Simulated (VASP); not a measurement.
SrZn₂As₂ (space group P-3m1): the band gap from VASP (plane waves, PAW) at several levels of theory. Gaps are without spin-orbit coupling. Each level names its cell: its own relaxed one, PBE's, or the starting one. A gap is the smallest over the k-mesh and a band path; hybrids may have named points in place of the path, and GW has the mesh alone.

| level | band gap (eV) |
|---|---|
| PBEsol (own cell) | 0.31 |
| HSE06 (PBE cell) | 1.08 |

The cell of the PBEsol (own cell) run:

```
SrZn2As2
1.0
    4.18612     0.00000     0.00000
   -2.09306     3.62529     0.00000
    0.00000     0.00000     7.17967
Sr Zn As
1 2 2
Direct
  0.00000   0.00000   0.00000
  0.66667   0.33333   0.37082
  0.33333   0.66667   0.62918
  0.66667   0.33333   0.73017
  0.33333   0.66667   0.26983
```

Only levels that ran to the end are used. Left out are those held back, those with too coarse a band path, GW runs whose mesh misses a band edge, hybrids' fits of cells that aren't cubic and levels without matching references; a question may draw on a part of the rest.

The structure comes from a computed database's SrZn2As2 entry (P-3m1); how it stands against other phases isn't given here.
